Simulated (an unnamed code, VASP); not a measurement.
# TePtS: VASP beside the unnamed code

Aim: how closely do two programs agree when they are given the same cell, functional and k mesh? The cell is taken from a series of runs on this material, whose earlier steps may have relaxed, scaled, displaced or heated it; both programs get it as it stands.

Calculated with the unnamed code; plane waves, with VASP 6.6.1 beside it; PBE.

### Step 1. Set-up

The cell holds 3 atoms: 1 Pt, 1 S and 1 Te. Cell: a = 3.963 Å, b = 3.963 Å, c = 30.000 Å, α = 90.0°, β = 90.0°, γ = 120.0°. Vacuum lies along c.

As a file:

```cif
data_structure
_symmetry_space_group_name_H-M 'P 1'
_symmetry_Int_Tables_number 1
_cell_length_a 3.9631
_cell_length_b 3.9631
_cell_length_c 30.0000
_cell_angle_alpha 90.000
_cell_angle_beta 90.000
_cell_angle_gamma 120.000
_cell_volume 408.06
loop_
_atom_site_label
_atom_site_type_symbol
_atom_site_fract_x
_atom_site_fract_y
_atom_site_fract_z
_atom_site_occupancy
Pt1 Pt 0.00000 0.00000 0.33456 1
S2 S 0.33333 0.66667 0.37195 1
Te3 Te 0.66667 0.33333 0.29015 1
```

### Step 2. The unnamed code: zone-centre phonons, PBE, pair 1

The unnamed code runs on its PAW soft_1 files.

Second derivatives magnify differences that forces hide, and they need a tight electronic threshold.

input.yaml

```yaml
crystal:
  lattice:
    - [3.9631262296, 0.0, 0.0]
    - [-1.9815631148, 3.4321679932, 0.0]
    - [0.0, 0.0, 30.0]
  atoms:
    - { symbol: Pt, position: [0.0, 0.0, 0.3345624674] }
    - { symbol: S, position: [0.3333333333, 0.6666666667, 0.3719517552] }
    - { symbol: Te, position: [0.6666666667, 0.3333333333, 0.2901524439] }
  periodic: [true, true, false]
kpoints:
  mp_grid: { grid: [9, 9, 1] }
hamiltonian:
  xc: pbe
  pseudopotentials: { kind: paw, paw: { folder: soft_1 } }
scf:
  occupations: { method: fixed }
output:
  eigenvalues: true
phonons:
  method: dfpt
```

Started as:

```
$ dft run input.yaml --threads 4 --pin off --max-ram 16384MiB --backend cpu --events-out ev --progress --plain --runs-dir out
```

Numbers of over 12 decimals in the logs are rounded to 6 here.

What it wrote:

```text
Engine: dft, aarch64-unknown-linux-gnu
Pseudopotentials: kind: paw
Pseudopotential: Pt, paw, valence charge 18, recommended cutoff 420 eV (normal), soft_1/Pt.paw
Pseudopotential: S, paw, valence charge 6, recommended cutoff 420 eV (normal), soft_1/S.paw
Pseudopotential: Te, paw, valence charge 16, recommended cutoff 420 eV (normal), soft_1/Te.paw
Functional definition: PBE
  parameter kappa = 0.804
  parameter beta = 0.066725
  exchange = pbe_x(kappa = kappa, mu = beta*pi^2/3)
  correlation = pbe_c(beta = beta)
Crystal: 3 atoms, lattice volume = 408.063 Å³
Basis set: ecut = 420 eV, 8057 PW (Γ), exchange–correlation on 54×54×432 points (8 copies of the dense FFT grid, shifted against one another)
Bands: 24, of which v1, the nominal top of the filled ones, is band 20 counted from 1 (19 counted from 0)
Symmetry: 6 space group operations
k-points: 25 of 81 (irreducible under 2 space group operations, time reversal used)
Non-local potential: Pt, projectors of the file, l = 0: 3, l = 1: 2, l = 2: 2, l = 3: 1
Non-local potential: S, projectors of the file, l = 0: 2, l = 1: 2, l = 2: 1
Non-local potential: Te, projectors of the file, l = 0: 2, l = 1: 2, l = 2: 2, l = 3: 1
PAW form: soft (Blöchl's): semilocal exchange-correlation on the pseudo side does not see the compensation charge
PAW one-centre angular grid: Pt, 590 points (default); XC on 64 Gauss nodes
PAW one-centre angular grid: S, 110 points (default); XC on 64 Gauss nodes
PAW one-centre angular grid: Te, 590 points (default); XC on 64 Gauss nodes
Initial density: superposition of atomic densities (neutral atoms: chi_scale 0, normalization atom)
Initial wavefunctions: pseudopotential atomic-orbital guess
Functional: x = pbe(κ = 0.804, μ = 0.219515), c = pbe(β = 0.066725)
SCF iter   1: F=—  HF=-20408.553772 eV  |F-HF|=—  |Δ(HF+E_count)|=         —  Δρ=3.07e-2  dr2=5.82e0  ethr=3.10e-3  ⟨swp⟩=7.5  Hψ=3136  notcnv=0  defer=50
preconditioner: auto → Resta (q_TF=auto, 1.853 Å⁻¹)  ε∞=2.1  [insulator: Δε(μ)=1.613 eV  Ē_g=8.117 eV  n_scr=34 (ndim 8)  ℏωp=8.6 eV  f_vac=0.785  ε∞_Penn≈2.1  vacuum switching on, ρ_ref=4.8e-3 e/Å³]
SCF iter   2: F=—  HF=-20408.576139 eV  |F-HF|=—  |Δ(HF+E_count)|=   2.24e-2  Δρ=2.51e-2  dr2=9.25e0  ethr=3.10e-3  ⟨swp⟩=5.4  Hψ=1900  notcnv=0  defer=48
SCF iter   3: F=—  HF=-20407.651618 eV  |F-HF|=—  |Δ(HF+E_count)|=   9.25e-1  Δρ=8.87e-3  dr2=9.89e-1  ethr=3.10e-3  ⟨swp⟩=4.5  Hψ=1497  notcnv=0  defer=50
SCF iter   4: F=—  HF=-20407.560011 eV  |F-HF|=—  |Δ(HF+E_count)|=   9.16e-2  Δρ=6.71e-3  dr2=9.69e-2  ethr=2.47e-3  ⟨swp⟩=3.0  Hψ=950  notcnv=0  defer=48
SCF iter   5: F=—  HF=-20407.568722 eV  |F-HF|=—  |Δ(HF+E_count)|=   8.71e-3  Δρ=2.08e-3  dr2=1.90e-1  ethr=2.42e-4  ⟨swp⟩=4.8  Hψ=1330  notcnv=0  defer=50
SCF iter   6: F=—  HF=-20407.551740 eV  |F-HF|=—  |Δ(HF+E_count)|=   1.70e-2  Δρ=3.25e-4  dr2=6.78e-4  ethr=2.42e-4  ⟨swp⟩=3.8  Hψ=791  notcnv=0  defer=50
SCF iter   7: F=—  HF=-20407.552427 eV  |F-HF|=—  |Δ(HF+E_count)|=   6.87e-4  Δρ=1.90e-4  dr2=2.18e-4  ethr=1.70e-6  ⟨swp⟩=4.3  Hψ=1623  notcnv=0  defer=50
SCF iter   8: F=—  HF=-20407.552473 eV  |F-HF|=—  |Δ(HF+E_count)|=   4.58e-5  Δρ=1.50e-4  dr2=6.56e-4  ethr=5.46e-7  ⟨swp⟩=2.9  Hψ=1125  notcnv=0  defer=50  recentre
SCF iter   9: F=—  HF=-20407.552408 eV  |F-HF|=—  |Δ(HF+E_count)|=   6.50e-5  Δρ=4.23e-5  dr2=5.70e-5  ethr=5.46e-7  ⟨swp⟩=2.0  Hψ=679  notcnv=0  defer=50
SCF iter  10: F=—  HF=-20407.552408 eV  |F-HF|=—  |Δ(HF+E_count)|=   1.08e-7  Δρ=9.26e-6  dr2=5.41e-7  ethr=1.43e-7  ⟨swp⟩=2.4  Hψ=856  notcnv=0  defer=50
SCF iter  11: F=—  HF=-20407.552516 eV  |F-HF|=—  |Δ(HF+E_count)|=   1.08e-4  Δρ=3.35e-6  dr2=1.07e-7  ethr=1.35e-9  ⟨swp⟩=4.2  Hψ=1593  notcnv=0  defer=50
SCF iter  12: F=—  HF=-20407.552516 eV  |F-HF|=—  |Δ(HF+E_count)|=   1.24e-8  Δρ=2.37e-6  dr2=4.95e-8  ethr=2.67e-10  ⟨swp⟩=3.9  Hψ=1319  notcnv=0  defer=50
SCF iter  13: F=—  HF=-20407.552516 eV  |F-HF|=—  |Δ(HF+E_count)|=   7.59e-9  Δρ=4.93e-7  dr2=1.42e-9  ethr=1.24e-10  ⟨swp⟩=2.8  Hψ=897  notcnv=0  defer=50
SCF iter  14: F=—  HF=-20407.552516 eV  |F-HF|=—  |Δ(HF+E_count)|=  1.49e-10  Δρ=1.50e-7  dr2=1.01e-10  ethr=3.55e-12  ⟨swp⟩=3.4  Hψ=1369  notcnv=0  defer=50
SCF iter  15: F=-20407.552516 eV  HF=-20407.552516 eV  |F-HF|=7.28e-12  |Δ(HF+E_count)|=  4.00e-11  Δρ=3.93e-8  dr2=1.14e-11  ethr=1.00e-12  ⟨swp⟩=24.0  Hψ=6485  notcnv=0
SCF 1 converged in 15 iterations: F = -20407.552516 eV  dr2 = 1.14e-11
  greatest PAW one-centre occupation: 1.000 electrons in one spin orbital (limit 2), on the Pt atom at site 0 (counted from 0), in its partial waves of l = 0
DFPT response loops at Γ: preconditioner auto → none (the input reference at scf.mixing.eps_inf says where Resta's filter doesn't serve); β = 0.50; Broyden in place of MSR1
SCF converged after 15 iterations
Free energy (F): -20407.552516 eV
Harris-Foulkes:  -20407.552516 eV  (|F-HF|=7.28e-12)
Internal energy: -20407.552516 eV  (E = F + TS)
E sigma→0 (E₀):  -20407.552516 eV
Fermi energy:    -5.514378 eV
--- Per-component energies (eV) ---
  E_band       = -1204.179650
  E_kinetic    = 869.669606
  E_local      = -71347.713732  (includes V_loc(G=0)·N_el)
  E_nonlocal   = 302.962843
  E_hartree    = 35073.225218
  E_xc         = -441.561487
  E_vxc        = -453.096880  (∫ρ·V_xc dr)
  E_paw        = -14763.023534  (= ΣΔE_a)
  E_vpaw       = -722.453004  (= ΣTr[D̂ρ^β])
  E_aug_tail   = 0.001188  (compensation charges beyond the density's cutoff)
  E_ewald      = 29898.887382
  E_smearing   = -0.000000  (= −TS)
  E_closure    = 0.000000  (closes the sum)
  Σ components = -20407.552516   (vs F -20407.552516, Δ=0.00e0)
--- Band table (eV; the first three rows and the last of 25) ---
  k-point 0: bands = [... 16 lower, -6.9188, -5.9562, -5.9017, -5.9017, -3.0169, -3.0169, -1.7189, -0.6370]
  k-point 1: bands = [... 16 lower, -7.2408, -6.1142, -5.9612, -5.7096, -3.6887, -3.1791, -1.4002, -0.4159]
  k-point 2: bands = [... 16 lower, -7.7551, -6.3879, -6.2765, -5.5144, -4.5507, -3.3533, -0.7588, -0.6876]
  k-point 24: bands = [... 16 lower, -8.1219, -7.1999, -7.1054, -5.8991, -4.3096, -3.8481, -0.5118, 0.4194]
--- Phonons (Γ-DFPT): 6 representative perturbations + reference, on 25 of 81 k-points (Σ response iterations 28) ---
  k mesh reduced under 2 symmetry operations, with k and −k counted as one. Each operation leaves every solved perturbation unchanged. A smaller set is not used because it would not reduce the number of displacements times k-points to solve
  ASR residual: 9.264e-5 → 0.000e0 eV/Å²; symmetrization residual: 1.271e-5 eV/Å²
  ASR residual per site (eV/Å²): 7.33e-5 3.15e-5 9.26e-5
  Γ frequencies (cm⁻¹): 0.00 0.00 0.00 161.66 161.66 174.11 210.06 210.06 265.72
  non-analytic LO–TO correction: not included (Born effective charges unavailable; polar crystals: no LO–TO splitting at Γ)
```

Run time: 64 s. Hardware: 4 threads of Arm Neoverse V1, shared host; peak memory 1.3 GiB.

[end of part 1 of 3]

[Lines on the potential files, build, host, timing and source positions are cut from VASP's logs without a mark.]

[Logs are printed without paths, hosts, clocks, repeated set-up lines and the standing remarks that a program may print on its own settings, such as how far it seeks lower states.]

[Hosts, paths, dates, database ids (printed as entryN), source tags and the programs' standing remarks are cut or masked in the printed files.]

[VASP runs that did not converge can be left out without a line of their own.]
